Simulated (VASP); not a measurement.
Input:

```xyz
63
Lattice="7.1466 0.0000 0.0000 0.0000 7.1466 0.0000 0.0000 0.0000 7.1466" Properties=species:S:1:pos:R:3 pbc="T T T"
C      3.5733     0.0000     0.0000
C      4.5133     0.9407     0.8887
C      5.3708     1.8142     0.0142
C      6.2755     2.6334     0.8731
C      5.3157     0.0358     1.7739
C      6.2713     0.8689     2.6647
C      0.0000     0.0000     0.0000
C      0.8933     0.8933     0.8933
C      1.7866     1.7866     0.0000
C      2.7174     2.6307     0.9180
C      3.6046     3.5308     0.0157
C      4.4675     4.4646     0.9390
C      5.3599     5.3599     0.0000
C      6.2532     6.2532     0.8933
C      1.7866     0.0000     1.7866
C      2.6552     0.8812     2.6904
C      3.6006     1.7434     1.8053
C      5.3647     3.5370     1.7464
C      6.2277     4.4317     2.7226
C      3.5913    -0.0263     3.5802
C      4.4723     0.8505     4.5006
C      5.3504     1.7511     3.5423
C      6.2523     2.7012     4.5152
C      5.3599     0.0000     5.3599
C      6.2532     0.8933     6.2532
C      0.0000     3.5733     0.0000
C      0.8933     4.4666     0.8933
C      1.7866     5.3599     0.0000
C      2.6800     6.2532     0.8933
C      0.0000     1.7866     1.7866
C      0.8933     2.6800     2.6800
C      1.7454     3.6200     1.7560
C      2.6381     4.4435     2.6950
C      3.5780     5.3796     1.8330
C      4.4666     6.2532     2.6800
C      0.0000     0.0000     3.5733
C      0.8933     0.8933     4.4666
C      1.7546     1.7490     3.5457
C      2.6579     2.6333     4.4420
C      4.4778     4.5079     4.4708
C      5.3473     5.3111     3.6063
C      6.2532     6.2532     4.4666
C      1.7866     0.0000     5.3599
C      2.6800     0.8933     6.2532
C      3.5943     1.8318     5.3848
C      4.4666     2.6800     6.2532
C      5.3721     3.5954     5.3140
C      6.2532     4.4666     6.2532
C      0.0000     5.3599     1.7866
C      0.8933     6.2532     2.6800
C      0.0000     3.5733     3.5733
C      0.8933     4.4666     4.4666
C      1.7866     5.3599     3.5733
C      2.6800     6.2532     4.4666
C      0.0000     1.7866     5.3599
C      0.8933     2.6800     6.2532
C      1.7866     3.5733     5.3599
C      2.6800     4.4666     6.2532
C      3.5733     5.3599     5.3599
C      4.4666     6.2532     6.2532
C      0.0000     5.3599     5.3599
C      0.8933     6.2532     6.2532
Al     3.5902     3.5993     3.5458
```
Cell charge +1.

Level of theory: PBE GGA, VASP's PBE PAW potentials (set 64) (plane waves; VASP 6.6.1). Run with PREC = Normal, LREAL = Auto, ISYM = 0, NELECT = 250.0, EDIFF = 1E-5, 400 eV cut-off, 1×1×1 Γ-centred mesh, Gaussian smearing of 0.050 eV, potentials C Al. Starting moments (MAGMOM): 63*0.0317. The cell's moment is fixed (NUPDOWN = 2). This holds a high-spin state that is probably not the ground state: at the end the lowest empty spin-down level (9.74 eV) lies below the highest filled spin-up level (10.69 eV).

At this cut-off the stress carries a Pulay error, which pulls relaxed volumes low. The cell is charged, with a uniform compensating background. The supercell is sampled at Γ alone, which is coarse: total energies, pressure and levels can be off, energies of defects by several tenths of an eV.

The ions are relaxed. What does this cell relax into?

```xyz
63
Lattice="7.1466 0.0000 0.0000 0.0000 7.1466 0.0000 0.0000 0.0000 7.1466" Properties=species:S:1:pos:R:3 pbc="T T T"
C      3.5631     7.1444     7.1437
C      4.4436     0.9165     0.9278
C      5.3408     1.8027     0.0211
C      6.2268     2.7003     0.9280
C      5.3431     0.0159     1.8046
C      6.2367     0.9069     2.7037
C      7.1371     0.0066     0.0092
C      0.8720     0.9010     0.9100
C      1.7617     1.7779     7.1428
C      2.6593     2.6789     0.8965
C      3.5694     3.5742     0.0014
C      4.4645     4.4845     0.8964
C      5.3658     5.3818     7.1427
C      6.2426     6.2715     0.9100
C      1.7627     7.1383     1.7828
C      2.6481     0.8784     2.6902
C      3.4720     1.7273     1.7440
C      5.4162     3.6718     1.7442
C      6.2654     4.4956     2.6904
C      3.5663     7.1429     3.5793
C      4.4591     0.8784     4.4929
C      5.4283     1.7153     3.6791
C      6.2652     2.6846     4.4928
C      5.3633     7.1397     5.3834
C      6.2407     0.9029     6.2817
C      7.1456     3.5806     7.1439
C      0.8765     4.4801     0.8876
C      1.7862     5.3574     7.1354
C      2.6635     6.2673     0.8875
C      7.1275     1.8006     1.8047
C      0.8790     2.6832     2.6916
C      1.7613     3.5759     1.7781
C      2.5988     4.5450     2.5912
C      3.5677     5.3825     1.7778
C      4.4605     6.2646     2.6915
C      0.0006     7.1429     3.5790
C      0.8750     0.8794     4.4880
C      1.7610     1.7648     3.5806
C      2.6105     2.5884     4.5263
C      4.5553     4.5331     4.5261
C      5.3789     5.3828     3.5805
C      6.2641     6.2687     4.4881
C      1.7843     7.1354     5.3607
C      2.6611     0.8789     6.2743
C      3.5620     1.7762     5.3746
C      4.4571     2.6864     6.2696
C      5.3673     3.5815     5.3746
C      6.2649     4.4825     6.2744
C      0.0054     5.3810     1.7827
C      0.8798     6.2638     2.6923
C      0.0008     3.5775     3.5795
C      0.8992     4.4598     4.4661
C      1.7903     5.3533     3.5668
C      2.6839     6.2445     4.4660
C      0.0039     1.7802     5.3833
C      0.8812     2.6801     6.2735
C      1.8000     3.5600     5.3428
C      2.6861     4.4575     6.2495
C      3.5836     5.3436     5.3425
C      4.4635     6.2621     6.2732
C      0.0084     5.3594     5.3607
C      0.8897     6.2539     6.2616
Al     4.0130     3.1307     3.1356
```
Cell charge +1. The cell ends with 2.00 μB, on the first 30 sites 0.02 0.00 0.00 0.00 0.01 0.00 0.00 0.00 0.01 0.02 0.00 0.02 0.01 0.00 0.00 0.00 0.06 0.06 0.00 0.00 0.01 0.27 0.01 0.03 0.00 0.02 0.03 0.00 0.03 0.01 μB.

How much energy does the relaxation gain?

The energy (σ→0) changes by -139.1 meV/atom, in 20 ionic steps.

| step | E(σ→0) (eV) | max force (eV/Å) | pressure (GPa) | volume (Å³) |
|---|---|---|---|---|
| 1 | -557.8448 | 17.428 | 3.09 | 365.00 |
| 2 | -551.6338 | 11.628 | 5.32 | 365.00 |
| 3 | -564.3473 | 4.251 | -1.39 | 365.00 |
| 4 | -564.3833 | 4.292 | -1.39 | 365.00 |
| 5 | -564.3903 | 4.485 | -1.38 | 365.00 |
| 6 | -565.3311 | 2.458 | -1.69 | 365.00 |
| 7 | -565.5151 | 2.811 | -1.84 | 365.00 |
| 8 | -566.2403 | 1.325 | -2.38 | 365.00 |
| 9 | -566.2405 | 1.306 | -2.39 | 365.00 |
| 10 | -566.5153 | 0.610 | -2.69 | 365.00 |
| 11 | -566.5299 | 0.479 | -2.69 | 365.00 |
| 12 | -566.5824 | 0.485 | -2.74 | 365.00 |
| 13 | -566.5917 | 0.268 | -2.73 | 365.00 |
| 14 | -566.6029 | 0.180 | -2.74 | 365.00 |
| 15 | -566.6036 | 0.147 | -2.74 | 365.00 |
| 16 | -566.6064 | 0.098 | -2.74 | 365.00 |
| 17 | -566.6068 | 0.062 | -2.74 | 365.00 |
| 18 | -566.6073 | 0.044 | -2.74 | 365.00 |
| 19 | -566.6073 | 0.033 | -2.74 | 365.00 |
| 20 | -566.6075 | 0.014 | -2.74 | 365.00 |

The cell is a supercell with a defect, built from C (diamond): Al_C-vac_C, charge +1.
